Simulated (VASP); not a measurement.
An input for the unnamed code (written as the equivalent of a VASP run, and not itself run):

Unnamed-code input:
```yaml
crystal:
  lattice:
    - [1.6020461, -2.7748239, 0.0000000]
    - [1.6020461, 2.7748239, 0.0000000]
    - [0.0000000, 0.0000000, 5.4749636]
  atoms:
    - { symbol: Mn, position: [0.0000000, 0.0000000, 0.5000000], spin: 1.8 }
    - { symbol: Mn, position: [0.0000000, 0.0000000, 0.0000000], spin: 1.8 }
    - { symbol: As, position: [0.3333330, 0.6666670, 0.2500000], spin: -0.1 }
    - { symbol: As, position: [0.6666670, 0.3333330, 0.7500000], spin: -0.1 }
kpoints:
  mp_grid: { grid: [11, 11, 6] }
hamiltonian:
  xc: lda
  pseudopotentials: { kind: paw }
magnetization: { spin_polarized: true }
scf:
  occupations: { method: methfessel_paxton, width: 0.1 }
  max_iter: 100
relax:
  max_steps: 40
  f_tol: 0.02
  cell: { p_target: 20 }
output: { forces: true, stress: true, eigenvalues: true }
```

**Question.** Translate this input to VASP (INCAR, KPOINTS, POSCAR, choice of POTCAR).

**Answer.** One answer among several that fit: 
### INCAR
```
SYSTEM = MnAs
PREC = Accurate
ENCUT = 500
EDIFF = 1E-6
NELM = 100
ALGO = Normal
LREAL = .FALSE.
LASPH = .TRUE.
ISMEAR = 1
SIGMA = 0.1
LMAXMIX = 4
ISPIN = 2
MAGMOM = 1.8 1.8 -0.1 -0.1
LORBIT = 10
LWAVE = .FALSE.
LCHARG = .FALSE.
IBRION = 2
ISIF = 3
NSW = 40
EDIFFG = -0.02
PSTRESS = 200
```

POSCAR:
```
MnAs
1.0
  1.6020460556  -2.7748239448   0.0000000000
  1.6020460556   2.7748239448   0.0000000000
  0.0000000000   0.0000000000   5.4749635845
Mn As
2 2
Cartesian
  0.0000000000   0.0000000000   2.7374817923
  0.0000000000   0.0000000000   0.0000000000
  1.6020460556   0.9249431648   1.3687408961
  1.6020460556  -0.9249431648   4.1062226884
```

**KPOINTS**
```
Automatic mesh
0
Gamma
11 11 6
0 0 0
```

POTCAR, in this order: Mn_pv As (LDA.64 set). Program: vasp_std.

Limits of the translation: each code has its own PAW files, so the cut-off isn't converted (ENCUT is set for VASP's; basis.ecutwfc is left out, and the unnamed code then takes the one that its files recommend); the unnamed code stops its SCF on the density residual and VASP on the energy change (EDIFF); the unnamed code's lda is the Perdew-Wang form, while the LDA potentials of VASP carry Perdew-Zunger's.

The compound is MnAs in the NiAs type structure. It was relaxed first under an external pressure of 20 GPa.
